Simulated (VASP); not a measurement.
Te$_{2}$Pd (space group P-3m1): the measured cell of entry 9009115 of the Crystallography Open Database is

```yaml
crystal:
  lattice:
    - [4.03650, 0.00000, 0.00000]
    - [-2.01825, 3.49571, 0.00000]
    - [0.00000, 0.00000, 5.12620]
  atoms:
    - { symbol: Pd, position: [0.00000, 0.00000, 0.00000] }
    - { symbol: Te, position: [0.33333, 0.66667, 0.25000] }
    - { symbol: Te, position: [0.66667, 0.33333, 0.75000] }
```

All values below come from PBEsol GGA, VASP's PBE PAW potentials (set 64) (plane waves; VASP 6.6.1). Run with 400 eV cut-off, 10×10×7 Γ-centred mesh, tetrahedra with Blöchl corrections, potentials Pd Te.

The calculation is for a static lattice at zero pressure; the measurement, whose temperature isn't given here, holds thermal and zero-point expansion. The entry's conditions were not checked, so it may have been measured under pressure.

Task: How far does the relaxed conventional cell lie from the measured one?

Result: 
```
             measured  computed  difference
-----------  --------  --------  ----------
a (Å)           4.037     4.039      +0.1 %
c (Å)           5.126     5.055      -1.4 %
V (Å³/atom)     24.11     23.80      -1.3 %
```

The structure comes from a measured Te2Pd entry (P-3m1) of the Crystallography Open Database, whose conditions weren't checked. It was relaxed first. Symmetry was kept, so distortions that lower it aren't found.
